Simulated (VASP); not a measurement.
These are PBE GGA, VASP's PBE PAW potentials (set 64) (plane waves; VASP) values and carry that method's errors.

The input files of a VASP run:

**POSCAR**
```
Cd26S27
1
    0.0000000000     8.9029342209     8.9029342209
    8.9029342209     0.0000000000     8.9029342209
    8.9029342209     8.9029342209     0.0000000000
Cd S
26 27
Direct
  0.0000000000   0.0000000000   0.0000000000
  0.0000000000   0.0000000000   0.3333330000
  0.0000000000   0.0000000000   0.6666670000
  0.0000000000   0.3333330000   0.0000000000
  0.0000000000   0.3333330000   0.3333330000
  0.0000000000   0.3333330000   0.6666670000
  0.0000000000   0.6666670000   0.0000000000
  0.0000000000   0.6666670000   0.3333330000
  1.0000000000   0.6666670000   0.6666670000
  0.3333330000   0.0000000000   0.0000000000
  0.3333330000   0.0000000000   0.3333330000
  0.3333330000   0.0000000000   0.6666670000
  0.3333330000   0.3333330000   0.0000000000
  0.3333330000   0.3333330000   0.3333330000
  0.3333330000   0.6666670000   0.0000000000
  0.3333330000   0.6666670000   0.3333330000
  0.3333330000   0.6666670000   0.6666670000
  0.6666670000   0.0000000000   0.0000000000
  0.6666670000   0.0000000000   0.3333330000
  0.6666670000   1.0000000000   0.6666670000
  0.6666670000   0.3333330000   0.0000000000
  0.6666670000   0.3333330000   0.3333330000
  0.6666670000   0.3333330000   0.6666670000
  0.6666670000   0.6666670000   0.0000000000
  0.6666670000   0.6666670000   0.3333330000
  0.6666670000   0.6666670000   0.6666670000
  0.0833330000   0.0833330000   0.0833330000
  0.0833330000   0.0833330000   0.4166670000
  0.0833330000   0.0833330000   0.7500000000
  0.0833330000   0.4166670000   0.0833330000
  0.0833330000   0.4166670000   0.4166670000
  0.0836780000   0.4186430000   0.7533470000
  0.0833330000   0.7500000000   0.0833330000
  0.0833330000   0.7500000000   0.4166670000
  0.0833330000   0.7500000000   0.7500000000
  0.4166670000   0.0833330000   0.0833330000
  0.4166670000   0.0833330000   0.4166670000
  0.4191180000   0.0845910000   0.7525410000
  0.4166670000   0.4166670000   0.0833330000
  0.4149780000   0.4206360000   0.4150870000
  0.4136920000   0.4161650000   0.7550070000
  0.4166670000   0.7500000000   0.0833330000
  0.4166670000   0.7500000000   0.4166670000
  0.4166670000   0.7500000000   0.7500000000
  0.7500000000   0.0833330000   0.0833330000
  0.7500000000   0.0833330000   0.4166670000
  0.7500000000   0.0833330000   0.7500000000
  0.7500000000   0.4166670000   0.0833330000
  0.7500000000   0.4166670000   0.4166670000
  0.7500000000   0.4166670000   0.7500000000
  0.7500000000   0.7500000000   0.0833330000
  0.7500000000   0.7500000000   0.4166670000
  0.7500000000   0.7500000000   0.7500000000
```

**KPOINTS**
```
Automatic mesh
0
Gamma
1 1 1
0 0 0
```

### INCAR
```
ALGO = Fast
EDIFF = 1E-5
EDIFFG = -0.03
ENCUT = 400
GGA = PE
IBRION = 2
ISIF = 2
ISMEAR = 0
ISPIN = 2
ISYM = 0
LASPH = .TRUE.
LCHARG = .FALSE.
LMAXMIX = 4
LORBIT = 10
LREAL = Auto
LWAVE = .FALSE.
NELECT = 475.0
NELM = 100
NELMIN = 4
NSW = 60
NUPDOWN = 1
PREC = Normal
SIGMA = 0.05
SYSTEM = Cd26S27
```

POTCAR, in this order: Cd S (PBE.64 set). Program: vasp_gam. The INCAR's line for the spin-polarised start is left out here.

Output of the run:

File OSZICAR:
```
...
       N       E                     dE             d eps       ncg     rms          rms(c)
DAV:   1    -0.156648206710E+03    0.13309E-03   -0.20276E+00  1216   0.241E+00    0.341E-01
RMM:   2    -0.156649394645E+03   -0.11879E-02   -0.14672E-02  1144   0.237E-01    0.907E-02
RMM:   3    -0.156649582266E+03   -0.18762E-03   -0.21151E-03  1144   0.910E-02    0.715E-02
RMM:   4    -0.156649573822E+03    0.84445E-05   -0.30193E-04  1146   0.341E-02    0.485E-02
RMM:   5    -0.156649567806E+03    0.60162E-05   -0.90534E-05   993   0.165E-02
   4 F= -.15664957E+03 E0= -.15663029E+03  d E =-.209773E+00  mag=     1.0000
       N       E                     dE             d eps       ncg     rms          rms(c)
DAV:   1    -0.156658035613E+03   -0.84618E-02   -0.56826E+00  1168   0.425E+00    0.765E-01
RMM:   2    -0.156664066853E+03   -0.60312E-02   -0.70990E-02  1144   0.513E-01    0.179E-01
RMM:   3    -0.156665082831E+03   -0.10160E-02   -0.10496E-02  1144   0.208E-01    0.203E-01
RMM:   4    -0.156665076572E+03    0.62592E-05   -0.14705E-03  1149   0.790E-02    0.143E-01
RMM:   5    -0.156665055223E+03    0.21349E-04   -0.52895E-04  1144   0.400E-02    0.477E-02
RMM:   6    -0.156665058423E+03   -0.32007E-05   -0.10563E-04   894   0.164E-02    0.251E-02
RMM:   7    -0.156665055155E+03    0.32684E-05   -0.27061E-05   761   0.794E-03
   5 F= -.15666506E+03 E0= -.15664578E+03  d E =-.154873E-01  mag=     1.0000
       N       E                     dE             d eps       ncg     rms          rms(c)
DAV:   1    -0.156663933282E+03    0.11251E-02   -0.90837E+00  1168   0.536E+00    0.968E-01
RMM:   2    -0.156673584954E+03   -0.96517E-02   -0.11411E-01  1144   0.649E-01    0.224E-01
RMM:   3    -0.156675250203E+03   -0.16652E-02   -0.16978E-02  1144   0.264E-01    0.258E-01
RMM:   4    -0.156675228928E+03    0.21275E-04   -0.23524E-03  1149   0.998E-02    0.174E-01
RMM:   5    -0.156675185566E+03    0.43362E-04   -0.69486E-04  1144   0.483E-02    0.567E-02
RMM:   6    -0.156675205014E+03   -0.19448E-04   -0.18524E-04   960   0.209E-02    0.406E-02
RMM:   7    -0.156675207638E+03   -0.26239E-05   -0.41953E-05   836   0.982E-03
   6 F= -.15667521E+03 E0= -.15665594E+03  d E =-.256398E-01  mag=     1.0000
       N       E                     dE             d eps       ncg     rms          rms(c)
DAV:   1    -0.156674104040E+03    0.11010E-02   -0.16837E+00  1184   0.231E+00    0.423E-01
RMM:   2    -0.156675913747E+03   -0.18097E-02   -0.21562E-02  1144   0.281E-01    0.975E-02
RMM:   3    -0.156676237967E+03   -0.32422E-03   -0.32474E-03  1145   0.115E-01    0.113E-01
RMM:   4    -0.156676237394E+03    0.57284E-06   -0.45246E-04  1149   0.435E-02    0.774E-02
RMM:   5    -0.156676227047E+03    0.10347E-04   -0.11491E-04   999   0.204E-02    0.389E-02
RMM:   6    -0.156676233800E+03   -0.67530E-05   -0.52010E-05   861   0.102E-02
   7 F= -.15667623E+03 E0= -.15665696E+03  d E =-.266660E-01  mag=     1.0000
       N       E                     dE             d eps       ncg     rms          rms(c)
DAV:   1    -0.156678409137E+03   -0.21821E-02   -0.33582E+00  1184   0.321E+00    0.559E-01
RMM:   2    -0.156683164917E+03   -0.47558E-02   -0.56225E-02  1144   0.403E-01    0.124E-01
RMM:   3    -0.156684130080E+03   -0.96516E-03   -0.96912E-03  1149   0.165E-01    0.183E-01
RMM:   4    -0.156684185555E+03   -0.55475E-04   -0.15153E-03  1166   0.623E-02    0.166E-01
RMM:   5    -0.156684065254E+03    0.12030E-03   -0.30506E-04  1144   0.276E-02    0.878E-02
RMM:   6    -0.156684085568E+03   -0.20314E-04   -0.57524E-04  1187   0.241E-02    0.390E-02
RMM:   7    -0.156684066851E+03    0.18717E-04   -0.33504E-05   783   0.845E-03    0.282E-02
RMM:   8    -0.156684056252E+03    0.10599E-04   -0.26542E-05   736   0.513E-03    0.150E-02
RMM:   9    -0.156684054327E+03    0.19248E-05   -0.22190E-05   740   0.479E-03
   8 F= -.15668405E+03 E0= -.15666478E+03  d E =-.782053E-02  mag=     1.0000
       N       E                     dE             d eps       ncg     rms          rms(c)
DAV:   1    -0.156675264135E+03    0.87921E-02   -0.84637E+00  1172   0.509E+00    0.885E-01
RMM:   2    -0.156687306934E+03   -0.12043E-01   -0.14148E-01  1144   0.639E-01    0.195E-01
RMM:   3    -0.156689688544E+03   -0.23816E-02   -0.24096E-02  1149   0.260E-01    0.287E-01
RMM:   4    -0.156689807843E+03   -0.11930E-03   -0.37319E-03  1161   0.982E-02    0.262E-01
RMM:   5    -0.156689507286E+03    0.30056E-03   -0.83655E-04  1148   0.443E-02    0.126E-01
RMM:   6    -0.156689549552E+03   -0.42265E-04   -0.11131E-03  1177   0.347E-02    0.536E-02
RMM:   7    -0.156689514450E+03    0.35101E-04   -0.76454E-05   833   0.127E-02    0.368E-02
RMM:   8    -0.156689495733E+03    0.18718E-04   -0.75674E-05   811   0.857E-03    0.167E-02
RMM:   9    -0.156689495307E+03    0.42629E-06   -0.23622E-05   758   0.556E-03
   9 F= -.15668950E+03 E0= -.15667022E+03  d E =-.132615E-01  mag=     1.0000
       N       E                     dE             d eps       ncg     rms          rms(c)
DAV:   1    -0.156687116027E+03    0.23797E-02   -0.51339E+00  1184   0.389E+00    0.734E-01
RMM:   2    -0.156693966157E+03   -0.68501E-02   -0.81184E-02  1144   0.482E-01    0.162E-01
RMM:   3    -0.156695377510E+03   -0.14114E-02   -0.13879E-02  1151   0.196E-01    0.232E-01
RMM:   4    -0.156695444691E+03   -0.67180E-04   -0.20111E-03  1168   0.743E-02    0.206E-01
RMM:   5    -0.156695262735E+03    0.18196E-03   -0.64494E-04  1148   0.354E-02    0.748E-02
RMM:   6    -0.156695306843E+03   -0.44108E-04   -0.45557E-04  1095   0.237E-02    0.434E-02
RMM:   7    -0.156695281669E+03    0.25175E-04   -0.42731E-05   778   0.915E-03    0.283E-02
RMM:   8    -0.156695272661E+03    0.90079E-05   -0.27505E-05   740   0.548E-03
  10 F= -.15669527E+03 E0= -.15667600E+03  d E =-.577735E-02  mag=     1.0000
       N       E                     dE             d eps       ncg     rms          rms(c)
DAV:   1    -0.156694209866E+03    0.10718E-02   -0.13762E+00  1200   0.201E+00    0.386E-01
RMM:   2    -0.156696058866E+03   -0.18490E-02   -0.21954E-02  1144   0.250E-01    0.835E-02
RMM:   3    -0.156696442910E+03   -0.38404E-03   -0.37764E-03  1152   0.102E-01    0.123E-01
RMM:   4    -0.156696458611E+03   -0.15701E-04   -0.52362E-04  1166   0.383E-02    0.107E-01
RMM:   5    -0.156696410416E+03    0.48195E-04   -0.18411E-04  1000   0.186E-02    0.363E-02
RMM:   6    -0.156696422077E+03   -0.11661E-04   -0.11287E-04   854   0.118E-02    0.218E-02
RMM:   7    -0.156696415429E+03    0.66479E-05   -0.10896E-05   672   0.469E-03
  11 F= -.15669642E+03 E0= -.15667714E+03  d E =-.692012E-02  mag=     1.0000
       N       E                     dE             d eps       ncg     rms          rms(c)
DAV:   1    -0.156696185288E+03    0.23679E-03   -0.19510E-01  1200   0.758E-01    0.150E-01
RMM:   2    -0.156696449836E+03   -0.26455E-03   -0.31924E-03  1144   0.950E-02    0.330E-02
RMM:   3    -0.156696505331E+03   -0.55495E-04   -0.54412E-04  1150   0.390E-02    0.448E-02
RMM:   4    -0.156696509806E+03   -0.44741E-05   -0.87563E-05   854   0.151E-02
  12 F= -.15669651E+03 E0= -.15667723E+03  d E =-.701450E-02  mag=     1.0000
       N       E                     dE             d eps       ncg     rms          rms(c)
DAV:   1    -0.156693397093E+03    0.31082E-02   -0.38702E+00  1156   0.345E+00    0.539E-01
RMM:   2    -0.156698117207E+03   -0.47201E-02   -0.55975E-02  1144   0.407E-01    0.125E-01
RMM:   3    -0.156699124945E+03   -0.10077E-02   -0.99202E-03  1153   0.165E-01    0.192E-01
RMM:   4    -0.156699162663E+03   -0.37717E-04   -0.13170E-03  1175   0.610E-02    0.165E-01
RMM:   5    -0.156699037801E+03    0.12486E-03   -0.32558E-04  1147   0.277E-02    0.808E-02
RMM:   6    -0.156699054963E+03   -0.17163E-04   -0.43692E-04  1173   0.226E-02    0.342E-02
RMM:   7    -0.156699042889E+03    0.12075E-04   -0.25211E-05   764   0.767E-03    0.253E-02
RMM:   8    -0.156699033607E+03    0.92811E-05   -0.26984E-05   741   0.499E-03
  13 F= -.15669903E+03 E0= -.15667975E+03  d E =-.252380E-02  mag=     1.0000
```

OUTCAR:
```
------------------------ aborting loop because EDIFF is reached ----------------------------------------
  FORCE on cell =-STRESS in cart. coord.  units (eV):
  Direction    XX          YY          ZZ          XY          YZ          ZX
  --------------------------------------------------------------------------------------
  Total        6.0790482      6.0508225      6.0096268      0.0160473      0.0185223     -0.0012124
  in kB        6.9010739      6.8690315      6.8222651      0.0182173      0.0210269     -0.0013764
  external PRESSURE =       6.8641235 kB  Pullay stress =       0.0000000 kB
  volume of cell :     1411.33
      direct lattice vectors                 reciprocal lattice vectors
     0.000000000  8.902934221  8.902934221    -0.056161260  0.056161260  0.056161260
     8.902934221  0.000000000  8.902934221     0.056161260 -0.056161260  0.056161260
     8.902934221  8.902934221  0.000000000     0.056161260  0.056161260 -0.056161260
  FREE ENERGIE OF THE ION-ELECTRON SYSTEM (eV)
  ---------------------------------------------------
  free  energy   TOTEN  =      -156.6990336074 eV

  energy  without entropy=     -156.6604750398  energy(sigma->0) =     -156.67975432

 total charge

# of ion       s       p       d       tot
------------------------------------------
    1        0.407   0.299   9.565  10.271
    2        0.408   0.301   9.565  10.274
    3        0.408   0.302   9.565  10.274
    4        0.413   0.301   9.562  10.276
    5        0.408   0.301   9.565  10.274
    6        0.413   0.302   9.562  10.276
    7        0.407   0.300   9.565  10.272
    8        0.407   0.300   9.565  10.272
    9        0.413   0.302   9.562  10.276
   10        0.413   0.301   9.562  10.276
   11        0.408   0.301   9.565  10.274
   12        0.413   0.302   9.562  10.276
   13        0.413   0.302   9.561  10.276
   14        0.413   0.302   9.561  10.277
   15        0.408   0.301   9.564  10.273
   16        0.413   0.301   9.562  10.275
   17        0.413   0.301   9.562  10.276
   18        0.407   0.300   9.565  10.272
   19        0.407   0.300   9.565  10.272
   20        0.413   0.301   9.562  10.276
   21        0.408   0.301   9.564  10.273
   22        0.413   0.301   9.562  10.276
   23        0.413   0.301   9.562  10.276
   24        0.408   0.301   9.564  10.273
   25        0.407   0.299   9.565  10.270
   26        0.408   0.301   9.564  10.274
   27        1.315   2.404   0.000   3.719
   28        1.315   2.407   0.000   3.721
   29        1.315   2.404   0.000   3.719
   30        1.315   2.404   0.000   3.719
   31        1.315   2.405   0.000   3.720
   32        1.332   2.364   0.000   3.696
   33        1.315   2.404   0.000   3.719
   34        1.315   2.404   0.000   3.719
   35        1.315   2.404   0.000   3.719
   36        1.315   2.404   0.000   3.719
   37        1.315   2.405   0.000   3.720
   38        1.332   2.364   0.000   3.696
   39        1.319   2.397   0.000   3.716
   40        1.332   2.365   0.000   3.697
   41        1.332   2.364   0.000   3.696
   42        1.319   2.397   0.000   3.716
   43        1.315   2.404   0.000   3.719
   44        1.319   2.397   0.000   3.716
   45        1.315   2.404   0.000   3.719
   46        1.315   2.404   0.000   3.719
   47        1.315   2.404   0.000   3.719
   48        1.319   2.397   0.000   3.716
   49        1.315   2.404   0.000   3.719
   50        1.319   2.397   0.000   3.716
   51        1.315   2.404   0.000   3.719
   52        1.315   2.404   0.000   3.719
   53        1.319   2.397   0.000   3.716
--------------------------------------------------
tot         46.261  72.537 248.642 367.439

 magnetization (x)

# of ion       s       p       d       tot
------------------------------------------
    1       -0.000  -0.000   0.001   0.001
    2       -0.000   0.000   0.002   0.001
    3       -0.000   0.000   0.002   0.001
    4       -0.001   0.000   0.005   0.003
    5       -0.000   0.000   0.002   0.001
    6       -0.001   0.000   0.005   0.003
    7       -0.000  -0.000   0.001   0.001
    8       -0.000  -0.000   0.001   0.001
    9       -0.001   0.000   0.005   0.003
   10       -0.001   0.000   0.005   0.003
   11       -0.000   0.000   0.002   0.001
   12       -0.001   0.000   0.005   0.003
   13       -0.001   0.000   0.005   0.003
   14       -0.001   0.000   0.005   0.003
   15       -0.001  -0.000   0.002   0.001
   16       -0.001   0.000   0.005   0.003
   17       -0.001   0.000   0.005   0.003
   18       -0.000  -0.000   0.001   0.001
   19       -0.000  -0.000   0.001   0.001
   20       -0.001   0.000   0.005   0.003
   21       -0.001  -0.000   0.002   0.001
   22       -0.001   0.000   0.005   0.003
   23       -0.001   0.000   0.005   0.003
   24       -0.001  -0.000   0.002   0.001
   25       -0.000  -0.000   0.001   0.001
   26       -0.001  -0.000   0.002   0.001
   27        0.000   0.009   0.000   0.009
   28        0.000   0.006   0.000   0.006
...
```
(Selected blocks of OUTCAR.)

### CONTCAR
```
Cd26S27
   1.00000000000000
     0.0000000000000000    8.9029342209000006    8.9029342209000006
     8.9029342209000006    0.0000000000000000    8.9029342209000006
     8.9029342209000006    8.9029342209000006    0.0000000000000000
  Cd              S
    26    27
Direct
     0.0012056374578762    0.0012800161027122    0.9988026064023974
     0.9997821934708967    0.0001474011092575    0.3330988578738276
     0.0000094835292159    0.0000915619811839    0.6673885619491339
     0.0020355184093611    0.3363820174845994    0.9923138812762806
     0.9991227953644538    0.3343481331687692    0.3340013315227409
     0.0025102731742605    0.3364204738344313    0.6699245982397194
     0.0012732711801374    0.6654361872328275    0.9986121327188742
     0.0011769959506699    0.6655230713949327    0.3347440375959209
     0.0021782739844563    0.6589720173304946    0.6695695650073259
     0.3362142623757984    0.0025802535903527    0.9919440939646582
     0.3342781750824679    0.9995973581850492    0.3338635465433855
     0.3364135608275072    0.0026216809827422    0.6699780596033440
     0.3357799926757616    0.3358949469687236    0.9933836992985374
     0.3359487889880780    0.3362288845669758    0.3355727952570324
     0.3347938716467235    0.6664596115282350    0.9993337813526534
     0.3360384777336909    0.6590016982196059    0.3355162998330362
     0.3361832954911508    0.6585388112004483    0.6699449405641914
     0.6655293086623792    0.0012608907494643    0.9985734132317462
     0.6654543910803842    0.0012177338780117    0.3348014235926811
     0.6590013366990385    0.0022627029018934    0.6695970342388254
     0.6663597195187690    0.3347712422722642    0.9993697822742441
     0.6581082033951462    0.3364392357532914    0.3358589842870691
     0.6583463931968678    0.3362838382654415    0.6700245327149134
     0.6659884408435796    0.6659392940799327    0.9994303762300208
     0.6658858326592431    0.6659421502646961    0.3341123238884512
     0.6660237938977956    0.6660349357812450    0.6684560143447850
     0.0837929821463326    0.0839828603440590    0.0833567078295547
     0.0834182664511489    0.0834569356427207    0.4167587025351130
     0.0840767772526138    0.0841168295396561    0.7490119492781450
     0.0833944645616075    0.4157374276753171    0.0840347580202226
     0.0836854874082026    0.4159147589032835    0.4175009354986080
     0.0893706280408959    0.4149502868085211    0.7483272989875859
     0.0836004063026992    0.7498021932487130    0.0833230058234667
     0.0836231071228046    0.7503338062370268    0.4172566860018433
     0.0837507004471381    0.7503565366355442    0.7489965344990478
     0.4157766412551595    0.0836117695825855    0.0838859640550252
     0.4158573257089234    0.0839084459973771    0.4175096591216254
     0.4147852570153909    0.0899006358935887    0.7480741742199959
     0.4163008088593325    0.4164822605029137    0.0838462679966717
     0.4143939463712497    0.4149512556016326    0.4222990318222488
     0.4144327139494992    0.4145308987123415    0.7491836761853173
     0.4161337582663078    0.7507340005764624    0.0836761501102165
     0.4157053048598853    0.7498867119202746    0.4175472019911579
     0.4162745411283572    0.7508021273072161    0.7494543093445843
     0.7497802794311919    0.0836066520445709    0.0833393431083124
     0.7500074176252922    0.0839762206054339    0.4172561287281170
     0.7502906111744105    0.0838786153596711    0.7490040724541458
     0.7503234305812012    0.4161970898218643    0.0839211842750671
     0.7494739532514695    0.4158317651295337    0.4176693364205516
     0.7506843273231678    0.4163315446357864    0.7495320518832252
     0.7498915847940033    0.7498933892465116    0.0829680402097856
     0.7499076442688032    0.7500085625569316    0.4171575552172264
     0.7504243471071979    0.7505082706428925    0.7495406005773475
```

The cell is charged, with a uniform compensating background. The supercell is sampled at Γ alone, which is coarse: total energies, pressure and levels can be off, energies of defects by several tenths of an eV. The run has a spin-polarised start.

The cell is a supercell with a defect, built from a database entry that may be metastable or hypothetical: vac_Cd, charge -1.
